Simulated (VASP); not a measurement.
Te (trig): the band gap from VASP (plane waves, PAW) at several levels of theory. Gaps are without spin-orbit coupling. Each level names its cell: its own relaxed one, PBE's, or the starting one. A gap is the smallest over the k-mesh and a band path; hybrids may have named points in place of the path, and GW has the mesh alone. RPBE without a dispersion correction lets the Te chains drift far apart when the cell relaxes, so its gap is that of nearly separate chains and not of bulk Te near its real volume.

```
level                  band gap (eV)
---------------------  -------------
LDA (own cell)          0 (metallic)
PBE (own cell)                  0.22
PBEsol (own cell)       0 (metallic)
RPBE (own cell)                 1.51
AM05 (own cell)                 0.06
PBE-D3(BJ) (own cell)           0.02
HSE06 (PBE cell)                0.64
PBE0 (PBE cell)                 1.03
```

The cell of the LDA (own cell) run:

```yaml
crystal:
  lattice:
    - [2.13798, -3.70309, 0.00000]
    - [2.13798, 3.70309, 0.00000]
    - [0.00000, 0.00000, 5.93727]
  atoms:
    - { symbol: Te, position: [0.00000, 0.28721, 0.66667] }
    - { symbol: Te, position: [0.71279, 0.71279, 0.00000] }
    - { symbol: Te, position: [0.28721, 0.00000, 0.33333] }
```

Only levels that ran to the end are used. Left out are those held back, those with too coarse a band path, GW runs whose mesh misses a band edge, hybrids' fits of cells that aren't cubic and levels without matching references; a question may draw on a part of the rest.

The compound is Te in the trig structure.
